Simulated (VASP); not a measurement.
# ScIr3 (Pm-3m) in VASP: notebook, part 2 of 2

VASP 6.6.1. The steps go on from the part before.

**4. Relaxation of cell and atoms, PBEsol**

This run uses another cell than the first one, of 15.17 Å³/atom.

Input file INCAR:

```
PREC = Accurate
ENCUT = 500
EDIFF = 1E-7
ISMEAR = 1
SIGMA = 0.1
LREAL = False
LASPH = True
NELM = 120
ALGO = Normal
ISIF = 3
LWAVE = False
LCHARG = False
GGA = PS
IBRION = 2
NSW = 80
EDIFFG = -0.03
GGA_COMPAT = False
NELMIN = 4
```

Input file KPOINTS:

```
Automatic mesh
0
Gamma
  6 6 6
```

Input file POSCAR:

```
ScIr3
1.0
    3.9300000000      0.0000000000      0.0000000000
    0.0000000000      3.9300000000      0.0000000000
    0.0000000000      0.0000000000      3.9300000000
Sc Ir
1 3
Direct
    0.0000000000      0.0000000000      0.0000000000
    0.0000000000      0.5000000000      0.5000000000
    0.5000000000      0.0000000000      0.5000000000
    0.5000000000      0.5000000000      0.0000000000
```

Potentials or basis: VASP PAW PBE potentials, release 64 (Sc_sv, Ir).

Run with:

```
cat potpaw_PBE.64/Sc_sv/POTCAR potpaw_PBE.64/Ir/POTCAR > POTCAR
mpirun -np 1 vasp_std > vasp.out
```

OUTCAR:

```text
PREC = Accurate
   ENCUT = 500
   EDIFF = 1E-7
   ISMEAR = 1
   LREAL = False
   LASPH = True
   NELM = 120
   ISIF = 3
   GGA = PS
   IBRION = 2
   NSW = 80
   EDIFFG = -0.03
   NELMIN = 4

 ion  position               nearest neighbor table
   1  0.000  0.000  0.000-   2 2.78   3 2.78   4 2.78   2 2.78   3 2.78   2 2.78   4 2.78   2 2.78
                             3 2.78   4 2.78   3 2.78   4 2.78
   2  0.000  0.500  0.500-   1 2.78   3 2.78   4 2.78   1 2.78   4 2.78   1 2.78   3 2.78   1 2.78
                             3 2.78   4 2.78   4 2.78   3 2.78
   3  0.500  0.000  0.500-   1 2.78   2 2.78   4 2.78   1 2.78   4 2.78   2 2.78   4 2.78   4 2.78
                             1 2.78   2 2.78   1 2.78   2 2.78
   4  0.500  0.500  0.000-   1 2.78   2 2.78   3 2.78   2 2.78   3 2.78   1 2.78   3 2.78   3 2.78
                             1 2.78   2 2.78   2 2.78   1 2.78

  LATTYP: Found a simple cubic cell.
 ALAT       =     3.9300000000

  Lattice vectors:

 A1 = (   3.9300000000,   0.0000000000,   0.0000000000)
 A2 = (   0.0000000000,   3.9300000000,   0.0000000000)
 A3 = (   0.0000000000,   0.0000000000,   3.9300000000)

Analysis of symmetry for initial positions (statically):
=====================================================================
 Subroutine PRICEL returns:
 Original cell was already a primitive cell.

 Routine SETGRP: Setting up the symmetry group for a
 simple cubic supercell.

 Subroutine GETGRP returns: Found 48 space group operations
 (whereof 48 operations were pure point group operations)
 out of a pool of 48 trial point group operations.

The static configuration has the point symmetry O_h .

Analysis of symmetry for dynamics (positions and initial velocities):
=====================================================================
 Subroutine PRICEL returns:
 Original cell was already a primitive cell.

 Routine SETGRP: Setting up the symmetry group for a
 simple cubic supercell.

 Subroutine GETGRP returns: Found 48 space group operations
[... 112 lines left out ...]
   PSTRESS=    0.0 pullay stress
   NELECT =      38.0000    total number of electrons
   NUPDOWN=      -1.0000    fix difference up-down
   EMIN   =  10.00;   EMAX   =-10.00  energy-range for DOS
   EFERMI =   0.00;   METHOD = LEGACY
   ISMEAR =     1;   SIGMA  =   0.10  broadening in eV -4-tet -1-fermi 0-gaus
   EFERMI_NEDOS =   21; number of points for ismear=-14 and -15
   IALGO  =     38    algorithm
   IMIX   =      4    mixing-type and parameters
     AMIX     =   0.40;   BMIX     =  1.00
     AMIX_MAG =   1.60;   BMIX_MAG =  1.00
  volume/ion in A,a.u.               =      15.17       102.40
  Fermi-wavevector in a.u.,A,eV,Ry     =   1.400480  2.646523 26.685696  1.961343
  Thomas-Fermi vector in A             =   2.523436
   LORBIT       =      0    0 simple, 1 ext, 2 COOP (PROOUT), +10 PAW based schemes
   GGA     = PS    functional components
   LHFCALC =     F    Hartree Fock is set to
   AEXX    =    0.0000 exact exchange contribution
   IVDW    =     0    specifies the selected vdW correction
   LEPSILON=     F    determine dielectric tensor
   LRPA    =     F    only Hartree local field effects (RPA)
 conjugate gradient relaxation of ions
 non-spin polarized calculation
 Methfessel and Paxton  Order N= 1 SIGMA  =   0.10
  energy-cutoff  :      500.00
  volume of cell :       60.70
 maximum number of plane-waves:      1568
 NGX is ok and might be reduce to    30
   NGX = 15   NGY = 15   NGZ = 15

--------------------------------------- Ionic step        1  -------------------------------------------

 number of electron      37.9999994 magnetization

 Free energy of the ion-electron system (eV)
  ---------------------------------------------------
  ext. energy  EPLUGINS =         0.00000000
  ---------------------------------------------------
  free energy    TOTEN  =       -38.44614031 eV

  energy without entropy =      -38.44670122  energy(sigma->0) =      -38.44632728

------------------------ aborting loop because EDIFF is reached ----------------------------------------

  FORCE on cell =-STRESS in cart. coord.  units (eV):
  Direction    XX          YY          ZZ          XY          YZ          ZX
  --------------------------------------------------------------------------------------
  -------------------------------------------------------------------------------------
  Total       -2.3004989     -2.3004989     -2.3004989      0.0000000     -0.0000000      0.0000000
  in kB      -60.7232430    -60.7232430    -60.7232430      0.0000000     -0.0000000      0.0000000
  external PRESSURE =     -60.7232430 kB  Pullay stress =       0.0000000 kB
[... 63 lines left out ...]
--------------------------------------- Ionic step        3  -------------------------------------------

 number of electron      37.9999987 magnetization

 Free energy of the ion-electron system (eV)
  ---------------------------------------------------
  ext. energy  EPLUGINS =         0.00000000
  ---------------------------------------------------
  free energy    TOTEN  =       -38.47341391 eV

  energy without entropy =      -38.47404784  energy(sigma->0) =      -38.47362522

 E-fermi :   8.2632     XC(G=0): -13.4326

 val. band max:        8.2595899760   @ k =   0.5000   0.1667   0.0000
 cond. band min:       8.3021103294   @ k =   0.5000   0.3333   0.3333
 fundamental gap:      0.0425203534
 Fermi energy:         8.2631801581

 k-point     1 :       0.0000    0.0000    0.0000
  band No.  band energies     occupation
      1     -39.6540      2.00000
      2     -18.4623      2.00000
      3     -18.4623      2.00000
      4     -18.4623      2.00000
      5      -0.9273      2.00000
      6       1.9865      2.00000
[... 540 lines left out ...]
  FREE ENERGIE OF THE ION-ELECTRON SYSTEM (eV)
  ---------------------------------------------------
  free  energy   TOTEN  =       -38.4734139107 eV

  energy  without entropy=      -38.4740478439  energy(sigma->0) =      -38.47362522

 reached required accuracy - stopping structural energy minimisation
```

It took 2.2 min on 1 thread of Intel Xeon 8481C, shared host; peak memory 0.19 GiB.

What came out:

```yaml
Free_energy: -38.4734 eV
Relaxed_volume: 14.83 Å³/atom
Relaxed_cell: a = 3.900 Å, b = 3.900 Å, c = 3.900 Å, α = 90.00°, β = 90.00°, γ = 90.00°
Space_group_after_relaxing_to_0.1_Å: Pm-3m (No. 221)
Energy_gained_by_relaxing: 6.8 meV/atom
Ionic_steps: 3
Pressure_after_relaxing: -0.1 GPa
Band_gap_on_the_k_mesh: zero (bands 19 and 20 overlap by 2.66 eV)
```

The path:
```tsv
step	energy change (eV)	largest force (eV/Å)	pressure (GPa)	volume (Å³)
1	0.0000	0.0000	-6.07	60.70
2	0.1728	0.0000	19.40	55.79
3	-0.0273	0.0000	-0.15	59.33
```

Final structure:
```cif
data_structure
_symmetry_space_group_name_H-M 'P 1'
_symmetry_Int_Tables_number 1
_cell_length_a 3.9001
_cell_length_b 3.9001
_cell_length_c 3.9001
_cell_angle_alpha 90.000
_cell_angle_beta 90.000
_cell_angle_gamma 90.000
_cell_volume 59.33
loop_
_atom_site_label
_atom_site_type_symbol
_atom_site_fract_x
_atom_site_fract_y
_atom_site_fract_z
_atom_site_occupancy
Sc1 Sc 0.00000 0.00000 0.00000 1
Ir1 Ir 0.00000 0.50000 0.50000 1
Ir2 Ir 0.50000 0.00000 0.50000 1
Ir3 Ir 0.50000 0.50000 0.00000 1
```

Caveat: the PAW data sets were made with another functional, which shifts forces and pressure a little; spin-orbit coupling is left out, which moves the levels of the heavy elements.

**5. The runs side by side**

| task | cell | gap on the mesh (eV) | pressure (GPa) | relaxed volume (Å³/atom) |
| --- | --- | --- | --- | --- |
| single point | a = 4.653 Å, 4 atoms, atomic positions A | none | 0.8 | - |
| relaxation of cell and atoms | relaxed from a = 4.653 Å, 4 atoms, atomic positions A | none | 0.0 | 25.44 |
| relaxation of cell and atoms | relaxed from a = 3.930 Å, 4 atoms, atomic positions B | none | -0.1 | 14.83 |

Alike in all rows: level PBEsol; potentials or basis VASP PAW PBE potentials, release 64 (Sc_sv, Ir); no spin polarisation; k mesh 6 × 6 × 6; cutoff (eV) 500; smearing methfessel-paxton 0.1 eV.

Caveats: the PAW data sets were made with another functional, which shifts forces and pressure a little; spin-orbit coupling is left out, which moves the levels of the heavy elements.

Total energies depend on the potentials used, so only differences within one code and one set of settings carry meaning.

The gap in the log of VASP goes by the Fermi energy; the results here count the filled bands.